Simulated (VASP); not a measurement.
# LiAl2P3O11 in VASP: single point with PBEsol

Aim: the single point of LiAl2P3O11 with PBEsol.

Program: VASP 6.6.1. These are calculated values, not measurements. Logs are shortened: lines on timing, memory, paths and dates and some standing lists are left out, and cuts for length are marked.

**1. The cell of the first run**

The cell holds a disordered packing, 34 atoms: a = 7.303 Å, b = 7.097 Å, c = 7.692 Å, α = 95.69°, β = 91.52°, γ = 90.51°.

**2. Single point, PBEsol**

INCAR reads:

```
SYSTEM = LiAl2P3O11
  PREC = Accurate
  ENCUT = 520
  EDIFF = 1E-7
  ISMEAR = -1
  SIGMA = 0.05
  LREAL = Auto
  LASPH = .True.
  NELM = 80
  ALGO = Normal
  ISIF = 2
  LWAVE = .False.
  LCHARG = .False.
  GGA = PS
  NBANDS = 113
  ISYM = 0
```

KPOINTS reads:

```
regular mesh
0
Gamma
  2 2 2
  0 0 0
```

POSCAR reads:

```
LiAl2P3O11
1.0
    7.3026890403     -0.0344619498     -0.1002217787
   -0.0344619498      7.0873116710     -0.3663726696
   -0.1002217787     -0.3663726696      7.6830379428
P Al Li O
6 4 2 22
Direct
    0.2314379214      0.9557936969      0.7402101163
    0.9526060794      0.4521022250      0.4072624258
    0.6048009654      0.5586285861      0.5977440844
    0.3594993339      0.4616606510      0.0829420060
    0.9335941999      0.7973826411      0.2305188997
    0.8448680092      0.1190197381      0.8004600598
    0.3196592139      0.9125108110      0.1272062052
    0.7281547338      0.5035052159      0.9591719118
    0.5824609788      0.9552468176      0.4704030366
    0.3183707509      0.2475561736      0.4276944406
    0.1159630681      0.5115597581      0.7526002840
    0.6893674296      0.1538566625      0.1560702484
    0.1919910706      0.7504308774      0.6984903615
    0.8177627789      0.5259458124      0.5589613251
    0.5622230157      0.3870839244      0.0692288150
    0.7761805547      0.9041673903      0.3165793466
    0.3413667893      0.0501125188      0.5961284870
    0.8617169241      0.3373403506      0.8399967685
    0.6091066770      0.6144121723      0.7935760646
    0.5033089563      0.3757791348      0.5399602811
    0.1056463746      0.3614520478      0.5114941396
    0.5359162455      0.7173494608      0.4972682604
    0.7884334130      1.0236445533      0.9543452011
    0.3274267748      1.0020609310      0.9220713636
    0.3868172766      0.6796769844      0.1338342568
    0.2790946270      0.3681194063      0.2363932406
    0.2503561453      0.4186193017      0.9181686965
    0.0922999830      0.9315622038      0.2038021494
    0.0468757635      0.0720669392      0.7371227760
    1.0238250259      0.6529777795      0.3568540764
    0.7245729198      0.0722341153      0.6350863332
    0.4493134978      0.0545123396      0.2970384349
    0.8766154647      0.6740105704      0.0644533275
    0.8606480375      0.3356982091      0.2605705759
```

Potentials or basis: VASP PAW PBE potentials, release 64 (P, Al, Li_sv, O).

On the command line:

```console
$ cat potpaw_PBE.64/P/POTCAR potpaw_PBE.64/Al/POTCAR potpaw_PBE.64/Li_sv/POTCAR potpaw_PBE.64/O/POTCAR > POTCAR
$ mpirun -np 1 vasp_std > vasp.out
```

OUTCAR:

```text
SYSTEM = LiAl2P3O11
   PREC = Accurate
   ENCUT = 520
   EDIFF = 1E-7
   ISMEAR = -1
   LREAL = Auto
   LASPH = .True.
   NELM = 80
   ISIF = 2
   GGA = PS
   ISYM = 0

 ion  position               nearest neighbor table
   1  0.231  0.956  0.740-  13 1.48  24 1.55  17 1.58  29 1.59   7 3.07
   2  0.953  0.452  0.407-  34 1.47  21 1.54  14 1.60  30 1.60   5 2.92  10 3.06
   3  0.605  0.559  0.598-  22 1.51  20 1.51  19 1.52  14 1.61   8 2.96   9 3.07
   4  0.359  0.462  0.083-  27 1.48  26 1.54  25 1.57  15 1.58   8 2.90
   5  0.934  0.797  0.231-  16 1.51  33 1.52  28 1.52  30 1.61   2 2.92   7 3.08   8 3.14
   6  0.845  0.119  0.800-  23 1.49  31 1.53  18 1.55  29 1.59   8 3.02
   7  0.320  0.913  0.127-  25 1.73  24 1.76  28 1.78  32 1.81   1 3.07   5 3.08  10 3.15   9 3.21

   8  0.728  0.504  0.959-  33 1.74  18 1.74  15 1.74  19 1.77   4 2.90   3 2.96   6 3.02   5 3.14

   9  0.582  0.955  0.470-  22 1.75  31 1.75  32 1.83  16 1.88  17 2.11  10 2.88   3 3.07   7 3.21

  10  0.318  0.248  0.428-  20 1.78  26 1.79  21 1.86  32 1.90  17 2.01   9 2.88   2 3.06   7 3.15

  11  0.116  0.512  0.753-  27 1.77  13 1.87  21 2.04
  12  0.689  0.154  0.156-  23 1.89  34 1.89  15 2.06  32 2.23
  13  0.192  0.750  0.698-   1 1.48  11 1.87
  14  0.818  0.526  0.559-   2 1.60   3 1.61
  15  0.562  0.387  0.069-   4 1.58   8 1.74  12 2.06
  16  0.776  0.904  0.317-   5 1.51   9 1.88
  17  0.341  0.050  0.596-   1 1.58  10 2.01   9 2.11
  18  0.862  0.337  0.840-   6 1.55   8 1.74
  19  0.609  0.614  0.794-   3 1.52   8 1.77
  20  0.503  0.376  0.540-   3 1.51  10 1.78
  21  0.106  0.361  0.511-   2 1.54  10 1.86  11 2.04
  22  0.536  0.717  0.497-   3 1.51   9 1.75
  23  0.788  0.024  0.954-   6 1.49  12 1.89
  24  0.327  0.002  0.922-   1 1.55   7 1.76
  25  0.387  0.680  0.134-   4 1.57   7 1.73
  26  0.279  0.368  0.236-   4 1.54  10 1.79
  27  0.250  0.419  0.918-   4 1.48  11 1.77
  28  0.092  0.932  0.204-   5 1.52   7 1.78
  29  0.047  0.072  0.737-   1 1.59   6 1.59
  30  0.024  0.653  0.357-   2 1.60   5 1.61
  31  0.725  0.072  0.635-   6 1.53   9 1.75
  32  0.449  0.055  0.297-   7 1.81   9 1.83  10 1.90  12 2.23
  33  0.877  0.674  0.064-   5 1.52   8 1.74
  34  0.861  0.336  0.261-   2 1.47  12 1.89

IMPORTANT INFORMATION: All symmetrisations will be switched off!
NOSYMM: (Re-)initialisation of all symmetry stuff for point group C_1.

----------------------------------------------------------------------------------------

                                     Primitive cell

  volume of cell :     396.5836

  direct lattice vectors                    reciprocal lattice vectors
     7.302689040 -0.034461950 -0.100221779     0.136964464  0.000760221  0.001822892
    -0.034461950  7.087311671 -0.366372670     0.000760221  0.141450119  0.006755095
    -0.100221779 -0.366372670  7.683037943     0.001822892  0.006755095  0.130502749

  length of vectors
     7.303458034  7.096858691  7.692421294     0.136978704  0.141613366  0.130690175

  position of ions in fractional coordinates (direct lattice)
     0.231437921  0.955793697  0.740210116
     0.952606079  0.452102225  0.407262426
     0.604800965  0.558628586  0.597744084
     0.359499334  0.461660651  0.082942006
     0.933594200  0.797382641  0.230518900
     0.844868009  0.119019738  0.800460060
[... 26 lines left out ...]
     0.876615465  0.674010570  0.064453327
     0.860648037  0.335698209  0.260570576

  ion indices of the primitive-cell ions
   primitive index   ion index
                 1           1
                 2           2
                 3           3
                 4           4
                 5           5
                 6           6
[... 26 lines left out ...]
                33          33
                34          34

----------------------------------------------------------------------------------------

 KPOINTS: regular mesh

Automatic generation of k-mesh.
 Grid dimensions read from file:
 generate k-points for:    2    2    2

 Generating k-lattice:

  Cartesian coordinates                     Fractional coordinates (reciprocal lattice)
     0.068482232  0.000380110  0.000911446     0.500000000  0.000000000  0.000000000
     0.000380110  0.070725060  0.003377547     0.000000000  0.500000000  0.000000000
     0.000911446  0.003377547  0.065251375    -0.000000000  0.000000000  0.500000000

  Length of vectors
     0.068489352  0.070806683  0.065345088

  Shift w.r.t. Gamma in fractional coordinates (k-lattice)
     0.000000000  0.000000000  0.000000000

 Subroutine IBZKPT returns following result:
 ===========================================

 Found      8 irreducible k-points:

 Following reciprocal coordinates:
            Coordinates               Weight
  0.000000  0.000000  0.000000      1.000000
  0.500000 -0.000000  0.000000      1.000000
  0.000000  0.500000 -0.000000      1.000000
  0.500000  0.500000 -0.000000      1.000000
  0.000000  0.000000  0.500000      1.000000
  0.500000  0.000000  0.500000      1.000000
  0.000000  0.500000  0.500000      1.000000
  0.500000  0.500000  0.500000      1.000000
   k-points           NKPTS =      8   k-points in BZ     NKDIM =      8   number of bands    NBANDS=    113
   number of dos      NEDOS =    301   number of ions     NIONS =     34
   total plane-waves  NPLWV = 174960
   dimension x,y,z NGX =    54 NGY =   54 NGZ =   60
   dimension x,y,z NGXF=   108 NGYF=  108 NGZF=  120
   ions per type =               6   4   2  22
   NGX,Y,Z   is equivalent  to a cutoff of  12.29, 12.65, 12.97 a.u.
   NGXF,Y,Z  is equivalent  to a cutoff of  24.58, 25.30, 25.93 a.u.
 SYSTEM =  LiAl2P3O11
   PREC   = accura    normal or accurate (medium, high low for compatibility)
   ISTART =      0    job   : 0-new  1-cont  2-samecut
   ICHARG =      2    charge: 1-file 2-atom 10-const
   ISPIN  =      1    spin polarized calculation?
   LNONCOLLINEAR =      F non collinear calculations
   LSORBIT =      F    spin-orbit coupling
   LASPH  =      T    aspherical Exc in radial PAW
   ENCUT  =  520.0 eV  38.22 Ry    6.18 a.u.  13.58 13.20 14.30*2*pi/ulx,y,z
   NELM   =     80;   NELMIN=  2; NELMDL= -5     # of ELM steps
   EDIFF  = 0.1E-06   stopping-criterion for ELM
   LREAL  =      T    real-space projection
   EDIFFG = 0.1E-05   stopping-criterion for IOM
   NSW    =      0    number of steps for IOM
   IBRION =     -1    ionic relax: 0-MD 1-quasi-New 2-CG
   NFREE  =      0    steps in history (QN), initial steepest desc. (CG)
   ISIF   =      2    stress and relaxation
   ISYM   =      0    0-nonsym 1-usesym 2-fastsym
   POTIM  = 0.5000    time-step for ionic-motion
   TEBEG  =    0.0;   TEEND  =   0.0 temperature during run
   PSTRESS=    0.0 pullay stress
   NELECT =     180.0000    total number of electrons
   NUPDOWN=      -1.0000    fix difference up-down
   EMIN   =  10.00;   EMAX   =-10.00  energy-range for DOS
   EFERMI =   0.00;   METHOD = LEGACY
   ISMEAR =    -1;   SIGMA  =   0.05  broadening in eV -4-tet -1-fermi 0-gaus
   EFERMI_NEDOS =   21; number of points for ismear=-14 and -15
   IALGO  =     38    algorithm
   IMIX   =      4    mixing-type and parameters
     AMIX     =   0.40;   BMIX     =  1.00
     AMIX_MAG =   1.60;   BMIX_MAG =  1.00
  volume/ion in A,a.u.               =      11.66        78.71
  Fermi-wavevector in a.u.,A,eV,Ry     =   1.258116  2.377495 21.536069  1.582856
  Thomas-Fermi vector in A             =   2.391742
   LORBIT       =      0    0 simple, 1 ext, 2 COOP (PROOUT), +10 PAW based schemes
   GGA     = PS    functional components
   LHFCALC =     F    Hartree Fock is set to
   AEXX    =    0.0000 exact exchange contribution
   IVDW    =     0    specifies the selected vdW correction
   LEPSILON=     F    determine dielectric tensor
   LRPA    =     F    only Hartree local field effects (RPA)
 non-spin polarized calculation
  energy-cutoff  :      520.00
  volume of cell :      396.58
 maximum number of plane-waves:     10712
   NGX = 27   NGY = 27   NGZ = 29

 number of electron     179.9999979 magnetization

 Free energy of the ion-electron system (eV)
  ---------------------------------------------------
  ext. energy  EPLUGINS =         0.00000000
  ---------------------------------------------------
  free energy    TOTEN  =      -254.27600014 eV

  energy without entropy =     -254.27600014  energy(sigma->0) =     -254.27600014

 E-fermi :   3.4759     XC(G=0):  -9.7152

 val. band max:        2.1379211462   @ k =   0.0000   0.5000   0.5000
 cond. band min:       6.7715936120   @ k =   0.0000   0.0000   0.0000
 fundamental gap:      4.6336724658
 Fermi energy:         3.4759385920

 k-point     1 :       0.0000    0.0000    0.0000
  band No.  band energies     occupation
      1     -39.9052      2.00000
      2     -39.5590      2.00000
      3     -20.1084      2.00000
      4     -19.3409      2.00000
      5     -19.1073      2.00000
      6     -18.5096      2.00000
[... 94 lines left out ...]
    101      10.3828      0.00000
    102      10.4749      0.00000

 k-point     2 :       0.5000   -0.0000    0.0000
  band No.  band energies     occupation
      1     -39.9052      2.00000
      2     -39.5590      2.00000
      3     -20.0936      2.00000
      4     -19.3499      2.00000
      5     -19.0876      2.00000
      6     -18.5692      2.00000
[... 619 lines left out ...]
    101      10.2930      0.00000
    102      10.4247      0.00000

 k-point     8 :       0.5000    0.5000    0.5000
  band No.  band energies     occupation
      1     -39.9052      2.00000
      2     -39.5590      2.00000
      3     -20.0781      2.00000
      4     -19.3703      2.00000
      5     -19.0872      2.00000
      6     -18.5382      2.00000
[... 94 lines left out ...]
    101      10.0559      0.00000
    102      10.2045      0.00000
 [bands above 102 left out]

------------------------ aborting loop because EDIFF is reached ----------------------------------------

  FORCE on cell =-STRESS in cart. coord.  units (eV):
  Direction    XX          YY          ZZ          XY          YZ          ZX
  --------------------------------------------------------------------------------------
  -------------------------------------------------------------------------------------
  Total       -1.2627946     -1.0380955     -0.0811610      0.0064477     -0.5764507     -0.1056657
  in kB       -5.1016255     -4.1938529     -0.3278863      0.0260483     -2.3288313     -0.4268839
  external PRESSURE =      -3.2077883 kB  Pullay stress =       0.0000000 kB

 VOLUME and BASIS-vectors are now :
 -----------------------------------------------------------------------------
  energy-cutoff  :      520.00
  volume of cell :      396.58
      direct lattice vectors                 reciprocal lattice vectors
     7.302689040 -0.034461950 -0.100221779     0.136964464  0.000760221  0.001822892
    -0.034461950  7.087311671 -0.366372670     0.000760221  0.141450119  0.006755095
    -0.100221779 -0.366372670  7.683037943     0.001822892  0.006755095  0.130502749

 POSITION                                       TOTAL-FORCE (eV/Angst)
 -----------------------------------------------------------------------------------
      1.58300      6.49484      5.31369        -0.029835      0.068413      0.008997
      6.90019      3.02215      2.86790         0.043637      0.018788      0.060000
      4.33751      3.71934      4.32721        -0.026605     -0.030735     -0.023187
      2.60109      3.22916      0.43208         0.012707      0.013253      0.020401
      6.76717      5.53467      1.38538        -0.019089      0.057181      0.002487
      6.08548      0.52115      6.02169         0.047718      0.044996     -0.103892
[... 26 lines left out ...]
      6.37196      4.72310      0.16040        -0.004937      0.001703      0.035906
      6.24736      2.25407      1.79273        -0.017501     -0.001490      0.003089
 -----------------------------------------------------------------------------------
    total drift:                                0.012949      0.006595     -0.015382

  FREE ENERGIE OF THE ION-ELECTRON SYSTEM (eV)
  ---------------------------------------------------
  free  energy   TOTEN  =      -254.2760001373 eV

  energy  without entropy=     -254.2760001373  energy(sigma->0) =     -254.27600014
```

It took 14 min on 1 thread of Intel Xeon Platinum 8375C at 2.90GHz (Ice Lake), shared host; peak memory 0.54 GiB.

Results:

```
Free energy            : -254.2760 eV
Largest force          : 0.123 eV/Å
Band gap on the k mesh : 4.63 eV (least direct gap 4.74 eV)
```

Forces in eV/Å, atoms in the order of the input:
```
P   -0.030  0.068  0.009
P    0.044  0.019  0.060
P   -0.027 -0.031 -0.023
P    0.013  0.013  0.020
P   -0.019  0.057  0.002
P    0.048  0.045 -0.104
Al   0.023  0.031  0.025
Al   0.014  0.031  0.007
Al   0.024  0.019 -0.024
Al   0.004  0.004  0.036
Li  -0.039 -0.016 -0.019
Li  -0.012  0.006  0.012
O   -0.012 -0.008 -0.006
O   -0.053 -0.003 -0.066
O   -0.033  0.016 -0.003
O    0.027 -0.048  0.009
O    0.005  0.007 -0.017
O    0.008 -0.041 -0.025
O    0.012 -0.021 -0.001
O    0.028  0.064  0.002
O   -0.005  0.005 -0.016
O    0.043 -0.024  0.037
O   -0.001 -0.037 -0.002
O   -0.020 -0.015 -0.046
O   -0.015 -0.044 -0.011
O    0.002  0.015 -0.018
O    0.019 -0.015  0.019
O    0.014 -0.023 -0.006
O   -0.006 -0.039  0.048
O   -0.045 -0.015 -0.019
O    0.033 -0.016  0.051
O   -0.020 -0.005  0.028
O   -0.005  0.002  0.036
O   -0.018 -0.001  0.003
```

Levels at points of the mesh, in eV from the valence-band top:
```
           k point  band 86  band 87  band 88  band 89  band 90  band 91  band 92  band 93  band 94  band 95
(0.00, 0.00, 0.00)    -0.64    -0.51    -0.46    -0.26    -0.11     4.63     6.53     6.73     7.10     7.29
(0.50, 0.00, 0.00)    -0.65    -0.52    -0.44    -0.21    -0.09     5.58     5.85     6.87     7.04     7.40
(0.00, 0.50, 0.00)    -0.65    -0.57    -0.48    -0.23    -0.02     5.60     5.95     6.68     7.13     7.39
(0.50, 0.50, 0.00)    -0.66    -0.58    -0.45    -0.15    -0.03     5.98     6.41     6.83     6.93     7.25
(0.00, 0.00, 0.50)    -0.63    -0.50    -0.44    -0.23    -0.11     5.39     5.99     6.66     7.06     7.33
(0.50, 0.00, 0.50)    -0.66    -0.49    -0.43    -0.22    -0.10     5.97     6.33     6.72     6.80     7.22
(0.00, 0.50, 0.50)    -0.65    -0.60    -0.46    -0.21     0.00     6.06     6.27     6.62     6.89     6.98
(0.50, 0.50, 0.50)    -0.63    -0.56    -0.44    -0.17     0.00     6.17     6.68     6.74     7.12     7.29
```

Caveat: the k points lie up to 0.44 Å⁻¹ apart; the cutoff is under 1.25 times the usual one of these potentials, so pressure, stress and relaxed cells hold a basis-set (Pulay) error; the PAW data sets were made with another functional, which shifts forces and pressure a little.
